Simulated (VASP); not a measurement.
# TiNb (P4/mmm) in VASP: a series of runs

The runs below take TiNb through single point, with PBEsol+D3(BJ).

Program: VASP 6.6.1. These are calculated values, not measurements. Logs are shortened: lines on timing, memory, paths and dates and some standing lists are left out, and cuts for length are marked.

**1. The cell of the first run**

The structure is tetragonal, space group P4/mmm (No. 123). Conventional cell: a = 2.866 Å, b = 2.866 Å, c = 4.053 Å, α = 90.00°, β = 90.00°, γ = 90.00°. Nb (site symmetry 4/mmm) has 4 Nb at 2.87 Å and 8 Ti at 2.87 Å within 3.8 Å. Ti (site symmetry 4/mmm) has 8 Nb at 2.87 Å and 4 Ti at 2.87 Å within 3.8 Å.

**2. Single point, PBEsol+D3(BJ)**

Input file INCAR:

```
  PREC = Accurate
  ENCUT = 500
  EDIFF = 1E-6
  ISMEAR = 1
  SIGMA = 0.05
  LREAL = F
  LASPH = T
  NELM = 120
  ALGO = Normal
  ISIF = 2
  LWAVE = F
  LCHARG = F
  GGA = PS
  IVDW = 12
  NBANDS = 33
  GGA_COMPAT = F
```

Input file KPOINTS:

```
Automatic mesh
0
Gamma
  6 6 6
```

Input file POSCAR:

```
TiNb
1.0
    4.0528089650      0.0000000000      0.0000000000
    0.0000000000      4.0528089650      0.0000000000
    0.0000000000      0.0000000000      4.0528089650
Nb Ti
2 2
Direct
    0.0000000000      0.0000000000      0.0000000000
    0.0000000000      0.5000000000      0.5000000000
    0.5000000000      0.0000000000      0.5000000000
    0.5000000000      0.5000000000      0.0000000000
```

Potentials or basis: VASP PAW PBE potentials, release 64 (Nb_sv, Ti_sv).

Command:

```bash
$ cat potpaw_PBE.64/Nb_sv/POTCAR potpaw_PBE.64/Ti_sv/POTCAR > POTCAR
$ mpirun -np 1 vasp_std > vasp.out
```

OUTCAR:

```text
PREC = Accurate
   ENCUT = 500
   EDIFF = 1E-6
   ISMEAR = 1
   LREAL = F
   LASPH = T
   NELM = 120
   ISIF = 2
   GGA = PS
   IVDW = 12
 IVDW          = 12

 ion  position               nearest neighbor table
   1  0.000  0.000  0.000-   2 2.87   3 2.87   4 2.87   2 2.87   3 2.87   2 2.87   4 2.87   2 2.87
                             3 2.87   4 2.87   3 2.87   4 2.87
   2  0.000  0.500  0.500-   1 2.87   3 2.87   4 2.87   1 2.87   4 2.87   1 2.87   3 2.87   1 2.87
                             3 2.87   4 2.87   4 2.87   3 2.87
   3  0.500  0.000  0.500-   1 2.87   2 2.87   4 2.87   1 2.87   4 2.87   2 2.87   4 2.87   4 2.87
                             1 2.87   2 2.87   1 2.87   2 2.87
   4  0.500  0.500  0.000-   1 2.87   2 2.87   3 2.87   2 2.87   3 2.87   1 2.87   3 2.87   3 2.87
                             1 2.87   2 2.87   2 2.87   1 2.87

  LATTYP: Found a simple cubic cell.
 ALAT       =     4.0528089650

  Lattice vectors:

 A1 = (   4.0528089650,   0.0000000000,   0.0000000000)
 A2 = (   0.0000000000,   4.0528089650,   0.0000000000)
 A3 = (   0.0000000000,   0.0000000000,   4.0528089650)

Analysis of symmetry for initial positions (statically):
=====================================================================
 Subroutine PRICEL returns following result:

  LATTYP: Found a simple tetragonal cell.
 ALAT       =     2.8657687020
 C/A-ratio  =     1.4142135624

  Lattice vectors:

 A1 = (   0.0000000000,   2.0264044825,  -2.0264044825)
 A2 = (   0.0000000000,   2.0264044825,   2.0264044825)
 A3 = (   4.0528089650,   0.0000000000,   0.0000000000)

   2 primitive cells build up your supercell.

 Routine SETGRP: Setting up the symmetry group for a
 simple cubic supercell.

 Subroutine GETGRP returns: Found 16 space group operations
 (whereof 16 operations were pure point group operations)
 out of a pool of 48 trial point group operations.

The static configuration has the point symmetry D_4h.

Analysis of symmetry for dynamics (positions and initial velocities):
=====================================================================
 Subroutine PRICEL returns following result:

  LATTYP: Found a simple tetragonal cell.
 ALAT       =     2.8657687020
 C/A-ratio  =     1.4142135624

  Lattice vectors:

 A1 = (   0.0000000000,   2.0264044825,  -2.0264044825)
 A2 = (   0.0000000000,   2.0264044825,   2.0264044825)
 A3 = (   4.0528089650,   0.0000000000,   0.0000000000)

[... 108 lines left out ...]
   NELM   =    120;   NELMIN=  2; NELMDL= -5     # of ELM steps
   EDIFF  = 0.1E-05   stopping-criterion for ELM
   LREAL  =      F    real-space projection
   EDIFFG = 0.1E-04   stopping-criterion for IOM
   NSW    =      0    number of steps for IOM
   IBRION =     -1    ionic relax: 0-MD 1-quasi-New 2-CG
   NFREE  =      0    steps in history (QN), initial steepest desc. (CG)
   ISIF   =      2    stress and relaxation
   ISYM   =      2    0-nonsym 1-usesym 2-fastsym
   POTIM  = 0.5000    time-step for ionic-motion
   TEBEG  =    0.0;   TEEND  =   0.0 temperature during run
   PSTRESS=    0.0 pullay stress
   NELECT =      50.0000    total number of electrons
   NUPDOWN=      -1.0000    fix difference up-down
   EMIN   =  10.00;   EMAX   =-10.00  energy-range for DOS
   EFERMI =   0.00;   METHOD = LEGACY
   ISMEAR =     1;   SIGMA  =   0.05  broadening in eV -4-tet -1-fermi 0-gaus
   EFERMI_NEDOS =   21; number of points for ismear=-14 and -15
   IALGO  =     38    algorithm
   IMIX   =      4    mixing-type and parameters
     AMIX     =   0.40;   BMIX     =  1.00
     AMIX_MAG =   1.60;   BMIX_MAG =  1.00
  volume/ion in A,a.u.               =      16.64       112.31
  Fermi-wavevector in a.u.,A,eV,Ry     =   1.488134  2.812165 30.130683  2.214543
  Thomas-Fermi vector in A             =   2.601207
   LORBIT       =      0    0 simple, 1 ext, 2 COOP (PROOUT), +10 PAW based schemes
   GGA     = PS    functional components
   LHFCALC =     F    Hartree Fock is set to
   AEXX    =    0.0000 exact exchange contribution
   IVDW    =    12    specifies the selected vdW correction
   LEPSILON=     F    determine dielectric tensor
   LRPA    =     F    only Hartree local field effects (RPA)
 non-spin polarized calculation
 Methfessel and Paxton  Order N= 1 SIGMA  =   0.05
  energy-cutoff  :      500.00
  volume of cell :       66.57
 maximum number of plane-waves:      1743
 NGX is ok and might be reduce to    30
   NGX = 15   NGY = 15   NGZ = 15

 number of electron      50.0000000 magnetization

 Free energy of the ion-electron system (eV)
  ---------------------------------------------------
  ext. energy  EPLUGINS =         0.00000000
  ---------------------------------------------------
  free energy    TOTEN  =       -37.90362443 eV

  energy without entropy =      -37.90436682  energy(sigma->0) =      -37.90387190

 E-fermi :  10.6043     XC(G=0): -12.4601

 val. band max:       10.5947932623   @ k =   0.1667   0.3333   0.3333
 cond. band min:      10.6108304750   @ k =   0.3333   0.3333   0.3333
 fundamental gap:      0.0160372126
 Fermi energy:        10.6042790405

 k-point     1 :       0.0000    0.0000    0.0000
  band No.  band energies     occupation
      1     -45.8203      2.00000
      2     -45.7114      2.00000
      3     -43.7742      2.00000
      4     -43.5755      2.00000
      5     -22.3605      2.00000
      6     -22.3605      2.00000
[... 853 lines left out ...]
     32      12.8892      0.00000
     33      13.2855      0.00000

 [... further k-points ...]

------------------------ aborting loop because EDIFF is reached ----------------------------------------

 Edisp (eV)   -2.86706

 E8    (eV) :    -2.0225

  FORCE on cell =-STRESS in cart. coord.  units (eV):
  Direction    XX          YY          ZZ          XY          YZ          ZX
  --------------------------------------------------------------------------------------
  -------------------------------------------------------------------------------------
  Total      -0.36020    -1.02291    -1.02291    -0.00000     0.00000     0.00000
  in kB      -8.66923   -24.61952   -24.61952    -0.00000     0.00000     0.00000
  external pressure =      -19.30 kB  Pullay stress =        0.00 kB

 VOLUME and BASIS-vectors are now :
 -----------------------------------------------------------------------------
  energy-cutoff  :      500.00
  volume of cell :       66.57
      direct lattice vectors                 reciprocal lattice vectors
     4.052808965  0.000000000  0.000000000     0.246742447  0.000000000  0.000000000
     0.000000000  4.052808965  0.000000000     0.000000000  0.246742447  0.000000000
     0.000000000  0.000000000  4.052808965     0.000000000  0.000000000  0.246742447

 POSITION                                       TOTAL-FORCE (eV/Angst)
 -----------------------------------------------------------------------------------
      0.00000      0.00000      0.00000         0.000000     -0.000000     -0.000000
      0.00000      2.02640      2.02640         0.000000     -0.000000     -0.000000
      2.02640      0.00000      2.02640         0.000000     -0.000000      0.000000
      2.02640      2.02640      0.00000         0.000000      0.000000     -0.000000
 -----------------------------------------------------------------------------------
    total drift:                                0.000000      0.000000     -0.000000

  FREE ENERGIE OF THE ION-ELECTRON SYSTEM (eV)
  ---------------------------------------------------
  free  energy   TOTEN  =       -40.7706868345 eV

  energy  without entropy=      -40.7714292219  energy(sigma->0) =      -40.77093430
```

Run time: 92 s. Hardware: 1 thread of AMD EPYC 7R43 (Zen 3), shared host; peak memory 0.19 GiB.

Results:

* Free energy: -40.7707 eV
* Pressure: -1.9 GPa
* Band gap on the k mesh: zero (band 25 reaches 11.39 eV, above the bottom of band 26 at 9.75 eV)
* Dispersion energy per atom: -0.717 eV

Caveat: three body term missing; the PAW data sets were made with another functional, which shifts forces and pressure a little; pairwise dispersion overbinds metals, which lowers pressure and volume.

**3. Single point, PBEsol+D3(BJ)**

This run uses another cell than the first one, of 18.00 Å³/atom, 1.081 times its volume.

INCAR is that of step 2.

KPOINTS is that of step 2.

Input file POSCAR:

```
TiNb
1.0
    4.1600000000      0.0000000000      0.0000000000
    0.0000000000      4.1600000000      0.0000000000
    0.0000000000      0.0000000000      4.1600000000
Nb Ti
2 2
Direct
    0.0000000000      0.0000000000      0.0000000000
    0.0000000000      0.5000000000      0.5000000000
    0.5000000000      0.0000000000      0.5000000000
    0.5000000000      0.5000000000      0.0000000000
```

Potentials or basis: VASP PAW PBE potentials, release 64 (Nb_sv, Ti_sv).

Command:

```bash
$ cat potpaw_PBE.64/Nb_sv/POTCAR potpaw_PBE.64/Ti_sv/POTCAR > POTCAR
$ mpirun -np 1 vasp_std > vasp.out
```

Run time: 1.9 min. Hardware: 1 thread of AMD EPYC 7R43 (Zen 3), shared host; peak memory 0.19 GiB.

Results (log left out):

```yaml
Free_energy: -40.5323 eV
Pressure: -11.7 GPa
Band_gap_on_the_k_mesh: zero (band 25 reaches 10.37 eV, above the bottom of band 26 at 8.81 eV)
Dispersion_energy_per_atom: -0.662 eV
```

Stress tensor (GPa, compression positive):
```
-11.15   0.00   0.00
  0.00 -12.01   0.00
  0.00   0.00 -12.01
```

Levels at points of the mesh, in eV from the Fermi level:
| k point | band 23 | band 24 | band 25 | band 26 | band 27 | band 28 |
| --- | --- | --- | --- | --- | --- | --- |
| (0.00, 0.00, 0.00) | -2.57 | 0.48 | 0.48 | 0.53 | 2.43 | 2.49 |
| (0.50, 0.00, 0.00) | -1.37 | -0.73 | -0.27 | -0.27 | 0.74 | 0.94 |
| (0.00, 0.50, 0.00) | -0.84 | -0.84 | -0.79 | -0.79 | 0.86 | 0.86 |
| (0.50, 0.50, 0.00) | -0.70 | -0.70 | -0.68 | -0.68 | -0.34 | -0.34 |
| (0.00, 0.50, 0.50) | -1.01 | -1.01 | -0.30 | -0.30 | -0.17 | -0.17 |
| (0.50, 0.50, 0.50) | 0.23 | 0.23 | 0.41 | 0.41 | 0.52 | 0.52 |

Caveat: three body term missing; the PAW data sets were made with another functional, which shifts forces and pressure a little; pairwise dispersion overbinds metals, which lowers pressure and volume.
